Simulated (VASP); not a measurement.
# Gd (Gadolinium): the relaxed cell at several levels of theory

Aim: relax Gd (Gadolinium) at several levels of theory and compare the cells. The starting structure is a measured crystal structure from the Crystallography Open Database.

Calculated with VASP 6.6.1; Kohn-Sham DFT with plane waves and PAW; PBEsol, r2SCAN, PBE and LDA.

## (1) The structure

It takes space group P6_3/mmc (No. 194, hexagonal). Conventional cell: a = 3.629 Å, b = 3.629 Å, c = 5.796 Å, α = 90.00°, β = 90.00°, γ = 120.00°. Nearest to Gd lie 12 Gd at 3.58 to 3.63 Å.

## (2) Relaxation with PBEsol

PBEsol restores the gradient expansion of exchange and is tuned for the cells of solids. This run starts from the cell of an earlier relaxation, which isn't shown; the restart sets up the plane waves anew.

Input file INCAR:

```
SYSTEM = Gd
PREC = Accurate
ENCUT = 520
EDIFF = 1E-07
NELM = 100
ISMEAR = 1
SIGMA = 0.15
LREAL = .FALSE.
ALGO = Normal
GGA = PS
NBANDS = 16
ISPIN = 2
MAGMOM = 0 0
LASPH = .TRUE.
LMAXMIX = 6
LORBIT = 11
LWAVE = .FALSE.
LCHARG = .FALSE.
KPAR = 4
IBRION = 2
NSW = 50
ISIF = 3
EDIFFG = -0.005
```

Input file POSCAR:

```
Gd
1.0
    3.5589145441      0.0000000000      0.0000000000
   -1.7794572721      3.0821104051      0.0000000000
    0.0000000000      0.0000000000      5.6277008912
Gd
2
Direct
    0.6666666667      0.3333333333      0.7500000000
    0.3333333333      0.6666666667      0.2500000000
```

Input file KPOINTS:

```
Automatic mesh
0
Gamma
16 16 8
0 0 0
```

PAW data sets: Gd_3 (PBE family, release 64).

On the command line:

```sh
$ mpirun -np 4 vasp_std
```

The log of the run:

```text
[banner, memory and clock lines left out]
running    4 mpi-ranks, on    1 nodes
 distrk:  each k-point on    1 cores,    4 groups
 distr:  one band on    1 cores,    1 groups

 POSCAR found type information on POSCAR Gd
 POSCAR found :  1 types and       2 ions
|                                                                             |
|               ----> ADVICE to this user running VASP <----                  |
|                                                                             |
|     You enforced a specific xc type in the INCAR file but a different       |
|     [... a line on the potential file left out ...]
|     I HOPE YOU KNOW WHAT YOU ARE DOING!                                     |
|                                                                             |

 LDA part: xc-table for (Slater+PW92), standard interpolation
 POSCAR, INCAR and KPOINTS ok, starting setup
 FFT: planning ... GRIDC
 FFT: planning ... GRID_SOFT
 FFT: planning ... GRID
 WAVECAR not read
 entering main loop
       N       E                     dE             d eps       ncg     rms          rms(c)
DAV:   1     0.416819006755E+02    0.41682E+02   -0.85876E+03  9608   0.100E+03
DAV:   2    -0.857101136820E+01   -0.50253E+02   -0.48776E+02 11408   0.219E+02
DAV:   3    -0.100236149534E+02   -0.14526E+01   -0.14055E+01 13400   0.235E+01
DAV:   4    -0.100405914231E+02   -0.16976E-01   -0.16965E-01 11136   0.271E+00
DAV:   5    -0.100410521712E+02   -0.46075E-03   -0.46057E-03 14784   0.300E-01    0.234E+01
DAV:   6    -0.100370231544E+02    0.40290E-02   -0.22556E-02 10840   0.971E-01    0.140E+01
DAV:   7    -0.100437139893E+02   -0.66908E-02   -0.39888E-02 12320   0.128E+00    0.219E-01
DAV:   8    -0.100432740854E+02    0.43990E-03   -0.23982E-03 11928   0.320E-01    0.522E-02
DAV:   9    -0.100432686789E+02    0.54065E-05   -0.21525E-04 13768   0.899E-02    0.276E-02
DAV:  10    -0.100432650973E+02    0.35816E-05   -0.14372E-05 11864   0.232E-02    0.161E-02
DAV:  11    -0.100432654283E+02   -0.33098E-06   -0.49888E-07 14208   0.488E-03    0.107E-02
DAV:  12    -0.100432656596E+02   -0.23131E-06   -0.58596E-07 11424   0.472E-03    0.904E-04
DAV:  13    -0.100432656697E+02   -0.10128E-07   -0.19795E-08  8584   0.102E-03
   1 F= -.10043266E+02 E0= -.10043340E+02  d E =-.100433E+02  mag=    -0.0000
 curvature:   0.00 expect dE= 0.000E+00 dE for cont linesearch  0.000E+00
 trial: gam= 0.00000 g(F)=  0.175E-49 g(S)=  0.123E-06 ort = 0.000E+00 (trialstep = 0.100E+01)
 search vector abs. value=  0.124E-06
 reached required accuracy - stopping structural energy minimisation
```

It took 29 s on 4 MPI ranks of AMD EPYC 9R45, shared host; peak memory 1.3 GiB.

Lines that name or quote the potential files are left out of all logs, and their timing lines are given in words.

Parts of OUTCAR (step 2):

```text
ion  position               nearest neighbor table
   1  0.667  0.333  0.750-   2 3.48   2 3.48   2 3.48   2 3.48   2 3.48   2 3.48
   2  0.333  0.667  0.250-   1 3.48   1 3.48   1 3.48   1 3.48   1 3.48   1 3.48

  LATTYP: Found a hexagonal cell.
 ALAT       =     3.5589145441
 C/A-ratio  =     1.5812969998

 Subroutine GETGRP returns: Found 24 space group operations
 (whereof 12 operations were pure point group operations)

The static configuration has the point symmetry D_3d.
 The point group associated with its full space group is D_6h.

 Found    150 irreducible k-points:

   k-points           NKPTS =    150   k-points in BZ     NKDIM =    150   number of bands    NBANDS=     16

   dimension x,y,z NGX =    28 NGY =   28 NGZ =   42
   dimension x,y,z NGXF=    56 NGYF=   56 NGZF=   84

   ENCUT  =  520.0 eV  38.22 Ry    6.18 a.u.   6.62  6.62 10.46*2*pi/ulx,y,z

   NELECT =      18.0000    total number of electrons

 k-points in reciprocal lattice and weights: Automatic mesh
   0.00000000  0.00000000  0.00000000       0.000
   0.06250000  0.00000000  0.00000000       0.003
   0.12500000  0.00000000  0.00000000       0.003
   0.18750000 -0.00000000  0.00000000       0.003
   0.25000000  0.00000000  0.00000000       0.003
   0.31250000  0.00000000  0.00000000       0.003
   0.37500000 -0.00000000  0.00000000       0.003
   0.43750000  0.00000000  0.00000000       0.003
   0.50000000  0.00000000  0.00000000       0.001
[...]
0.37500000  0.25000000  0.50000000       0.003
   0.31250000  0.31250000  0.50000000       0.003

 average (electrostatic) potential at core
       1 -35.7616       2 -35.7616

 E-fermi :   3.4529

 spin component 1
 k-point     1 :       0.0000    0.0000    0.0000
  band No.  band energies     occupation
    ...
      4     -17.8574      1.00000
      5     -17.8574      1.00000
      6     -17.8074      1.00000
      7      -1.4046      1.00000
      8       1.2176      1.00000
      9       5.1480     -0.00000
     10       5.1480     -0.00000
     11       5.1816     -0.00000
     12       5.4357     -0.00000
     13       5.8775     -0.00000
    ...

 k-point     2 :       0.0625    0.0000    0.0000
  band No.  band energies     occupation
    ...
      4     -17.8845      1.00000
      5     -17.8606      1.00000
      6     -17.8126      1.00000
      7      -1.3017      1.00000
      8       1.3169      1.00000
      9       4.8633     -0.00000
     10       5.0132     -0.00000
     11       5.2451     -0.00000
     12       5.6513     -0.00000
     13       5.7677     -0.00000
    ...

 k-point     3 :       0.1250    0.0000    0.0000
  band No.  band energies     occupation
    ...
      4     -17.9600      1.00000
      5     -17.8701      1.00000
      6     -17.8284      1.00000
      7      -1.0038      1.00000
      8       1.5943      1.00000
      9       4.4204     -0.00000
     10       4.5714     -0.00000
     11       5.4617     -0.00000
     12       5.5338     -0.00000
     13       5.9895     -0.00000
    ...

 k-point     4 :       0.1875   -0.0000    0.0000
  band No.  band energies     occupation
    ...
      4     -18.0661      1.00000
      5     -17.8853      1.00000
      6     -17.8549      1.00000
      7      -0.5433      1.00000
      8       1.9720      1.00000
      9       4.0001     -0.00000
     10       4.0080     -0.00000
     11       5.1280     -0.00000
     12       5.7737     -0.00000
     13       5.7831     -0.00000
    ...

 k-point     5 :       0.2500    0.0000    0.0000
  band No.  band energies     occupation
    ...
      5     -17.9044      1.00000
      6     -17.8918      1.00000
      7       0.0250      1.00000
      8       2.2630      1.00000
      9       3.4511      0.51066
     10       3.7505     -0.00842
     11       4.9104     -0.00000
     12       5.4744     -0.00000
     13       5.5349     -0.00000
     14       6.6437      0.00000
    ...

 k-point     6 :       0.3125    0.0000    0.0000
  band No.  band energies     occupation
    ...
      5     -17.9381      1.00000
      6     -17.9242      1.00000
      7       0.6214      1.00000
      8       2.2671      1.00000
      9       2.9718      1.00003
     10       3.7261     -0.01364
     11       4.9882     -0.00000
     12       5.2098     -0.00000
     13       5.3374     -0.00000
     14       7.4220      0.00000
    ...

  Total       -0.0014352     -0.0014352      0.0010000      0.0000000      0.0000000      0.0000000
  in kB       -0.0372508     -0.0372508      0.0259553      0.0000000      0.0000000      0.0000000
  external PRESSURE =      -0.0161821 kB  Pullay stress =       0.0000000 kB

  energy-cutoff  :      520.00
  volume of cell :       61.73
      direct lattice vectors                 reciprocal lattice vectors
     3.558914544  0.000000000  0.000000000     0.280984550  0.162226505  0.000000000
    -1.779457272  3.082110405  0.000000000     0.000000000  0.324453011  0.000000000
     0.000000000  0.000000000  5.627700891     0.000000000  0.000000000  0.177692457

 POSITION                                       TOTAL-FORCE (eV/Angst)
 -----------------------------------------------------------------------------------
      1.77946      1.02737      4.22078        -0.000000      0.000000      0.000000
     -0.00000      2.05474      1.40693         0.000000     -0.000000      0.000000
 -----------------------------------------------------------------------------------
    total drift:                               -0.000000      0.000000     -0.000000

  FREE ENERGIE OF THE ION-ELECTRON SYSTEM (eV)
  ---------------------------------------------------
  free  energy   TOTEN  =       -10.0432656697 eV

  energy  without entropy=      -10.0434896928  energy(sigma->0) =      -10.04334034

 reached required accuracy - stopping structural energy minimisation

 total charge
# of ion       s       p       d       tot
------------------------------------------
    1        0.365   6.250   1.186   7.800
    2        0.365   6.250   1.186   7.800
--------------------------------------------------
tot          0.730  12.499   2.371  15.601

 magnetization (x)
# of ion       s       p       d       tot
------------------------------------------
    1        0.000  -0.000  -0.000  -0.000
    2        0.000  -0.000  -0.000  -0.000
--------------------------------------------------
tot          0.000  -0.000  -0.000  -0.000

[... 2 further parts left out ...]
```

CONTCAR:

```
Gd
   1.00000000000000
     3.5589145440999999    0.0000000000000000    0.0000000000000000
    -1.7794572720999999    3.0821104050999999    0.0000000000000000
     0.0000000000000000    0.0000000000000000    5.6277008911999999
  Gd
     2
Direct
     0.6666666667000030    0.3333333332999970    0.7500000000000000
     0.3333333332999970    0.6666666667000030    0.2500000000000000
```

The data set Gd_3 holds the 4f electrons frozen in the core, so no f bands or f moments appear. The PAW data sets were made with PBE, which is usual practice but a small mismatch for other functionals. The run keeps the 24 symmetry operations of its start, so it cannot find a distortion of lower symmetry.

With PBEsol the relaxed cell holds 30.865 Å³ an atom, -6.62 % against the measured cell, with a = 3.559 Å and c = 5.628 Å.

## (3) Relaxation with r2SCAN

r2SCAN adds the kinetic-energy density, costs more than a GGA and is run with LASPH. This run starts from the cell of an earlier relaxation, which isn't shown; the restart sets up the plane waves anew.

INCAR: that of step 2 with these lines changed.

```diff
@@ -9,3 +9,4 @@
 ALGO = Normal
-GGA = PS
+METAGGA = R2SCAN
+LASPH = .TRUE.
 NBANDS = 16
@@ -13,3 +14,2 @@
 MAGMOM = 0 0
-LASPH = .TRUE.
 LMAXMIX = 6
```

Input file POSCAR:

```
Gd
1.0
    3.6814782626      0.0000000000      0.0000000000
   -1.8407391313      3.1882536989      0.0000000000
    0.0000000000      0.0000000000      5.6673650687
Gd
2
Direct
    0.6666666667      0.3333333333      0.7500000000
    0.3333333333      0.6666666667      0.2500000000
```

KPOINTS is that of step 2.

On the command line:

```sh
$ mpirun -np 4 vasp_std
```

The log of the run:

```text
[banner, memory and clock lines left out]
running    4 mpi-ranks, on    1 nodes
[...]
[... a notice as in an earlier step ...]

 LDA part: xc-table for (None), standard interpolation
 POSCAR, INCAR and KPOINTS ok, starting setup
[...]
entering main loop
       N       E                     dE             d eps       ncg     rms          rms(c)
DAV:   1    -0.106557512906E+02   -0.10656E+02   -0.89145E+03  9608   0.104E+03
DAV:   2    -0.622365055827E+02   -0.51581E+02   -0.50138E+02 11352   0.226E+02
DAV:   3    -0.637734340463E+02   -0.15369E+01   -0.14854E+01 14152   0.244E+01
DAV:   4    -0.637940084369E+02   -0.20574E-01   -0.20456E-01 10328   0.312E+00
[...]
DAV:  10    -0.612054588195E+02   -0.21132E-04   -0.17524E-05 13584   0.314E-02    0.284E-02
DAV:  11    -0.612054621345E+02   -0.33151E-05   -0.92179E-06 10800   0.258E-02    0.854E-03
DAV:  12    -0.612054621908E+02   -0.56211E-07   -0.27185E-07 13048   0.378E-03
   1 F= -.61205462E+02 E0= -.61207063E+02  d E =-.612055E+02  mag=     0.0000
[...]
reached required accuracy - stopping structural energy minimisation
```

Run time: 1.9 min. Hardware: 4 MPI ranks; peak memory 1.4 GiB; 7.4 min of CPU time.

From OUTCAR (step 3):

```text
  Total        0.0043047      0.0043047      0.0019503     -0.0000000      0.0000000      0.0000000
  in kB        0.1036799      0.1036799      0.0469741     -0.0000000      0.0000000      0.0000000
  external PRESSURE =       0.0847780 kB  Pullay stress =       0.0000000 kB

 POSITION                                       TOTAL-FORCE (eV/Angst)
 -----------------------------------------------------------------------------------
      1.84074      1.06275      4.25052        -0.000000      0.000000      0.000000
     -0.00000      2.12550      1.41684         0.000000     -0.000000      0.000000
 -----------------------------------------------------------------------------------
    total drift:                               -0.000000      0.000000     -0.000000

  FREE ENERGIE OF THE ION-ELECTRON SYSTEM (eV)
  ---------------------------------------------------
  free  energy   TOTEN  =       -61.2054621908 eV

  energy  without entropy=      -61.2102637487  energy(sigma->0) =      -61.20706271

 magnetization (x)
# of ion       s       p       d       tot
------------------------------------------
    1        0.000   0.000   0.000   0.000
    2        0.000   0.000   0.000   0.000
--------------------------------------------------
tot          0.000   0.000   0.000   0.000

[... 2 parts as in an earlier step ...]

[... 2 further parts left out ...]
[key lines of the parts left out:]
E-fermi :   3.1636
```

With r2SCAN the relaxed cell holds 33.260 Å³ an atom, +0.63 % against the measured cell, with a = 3.681 Å and c = 5.667 Å. That is +7.76 % from PBEsol.

(Part 1 of 2 ends here.)

[Lines on the potential files, build, host, timing and source positions are cut from VASP's logs without a mark.]

[Logs are printed without paths, hosts, clocks, repeated set-up lines and the standing remarks that a program may print on its own settings, such as how far it seeks lower states.]

[Hosts, paths, dates, database ids (printed as entryN), source tags and the programs' standing remarks are cut or masked in the printed files.]
